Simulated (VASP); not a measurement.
Set up this calculation in VASP 6.6.1, as the native input.

```
Task                   : single point
Functional             : r2SCAN
Potentials or basis    : VASP PAW PBE potentials, release 64 (Zn, Cl)
Cutoff                 : 520 eV
k mesh                 : 5 × 5 × 5, shifted
Occupations            : fermi-dirac, width 0.0116 eV
Spin                   : no spin polarisation
Dipole correction      : no
Further INCAR settings : ALGO = Normal; EDIFF = 1e-06
```

The system is ZnCl.

```
Zn Cl
1.0
     3.52453    0.02738   -0.01761
     0.02738    3.53818   -0.02155
    -0.01761   -0.02155    3.53318
Zn Cl
1 1
Direct
  0.48388 0.52016 0.48230
  0.01450 0.01113 0.99688
```

The cell was built by a generator and needn't be a form met in nature.

One way to write it, as run:

POSCAR

```
ZnCl
1.0
    3.5245321700      0.0273827400     -0.0176057700
    0.0273827400      3.5381844200     -0.0215532800
   -0.0176057700     -0.0215532800      3.5331775600
Zn Cl
1 1
Direct
    0.4838760000      0.5201580000      0.4822960000
    0.0144960000      0.0111300000      0.9968800000
```

INCAR.step1

```
SYSTEM = ZnCl
PREC = Accurate
ENCUT = 520
ISMEAR = -5
SIGMA = 0.0116
LREAL = .False.
LASPH = .True.
NELM = 100
GGA = PE
ALGO = Normal
EDIFF = 1E-4
LWAVE = .True.
LCHARG = .False.
```

INCAR.step2

```
SYSTEM = ZnCl
PREC = Accurate
ENCUT = 520
EDIFF = 1E-6
ISMEAR = -1
SIGMA = 0.0116
LREAL = .False.
LASPH = .True.
NELM = 100
ALGO = Normal
ISIF = 2
LWAVE = .False.
LCHARG = .False.
METAGGA = R2SCAN
LMIXTAU = .True.
LORBIT = 11
ISTART = 1
```

KPOINTS

```
Automatic mesh
0
Gamma
  5 5 5
  0 0.5 0.5
```

Potentials or basis: VASP PAW PBE potentials, release 64 (Zn, Cl).

Launch:

```sh
$ cat potpaw_PBE.64/Zn/POTCAR potpaw_PBE.64/Cl/POTCAR > POTCAR
$ cp INCAR.step1 INCAR
$ mpirun -np 1 vasp_std > vasp.out
$ cp INCAR.step2 INCAR
$ mpirun -np 1 vasp_std > vasp.out
```

It gave:

| Item | Value |
| --- | --- |
| Pressure | -4.2 GPa |
| Largest force | 0.096 eV/Å |
| Band gap on the k mesh | none (metal or under the smearing width) |
| Valence electrons inside the program's atomic spheres | Zn 10.49; Cl 5.08 |

Caveat: the PAW data sets were made with another functional, which shifts forces and pressure a little; an odd number of electrons without spin polarisation forces a metal; a magnetic or distorted state may lie lower; tetrahedron occupations give inexact forces and stress in metals.

It took 2.4 min on 1 thread of Intel(R) Xeon(R) Platinum 8375C CPU @ 2.90GHz (Ice Lake), with other jobs on the host, peak memory 0.18 GiB.
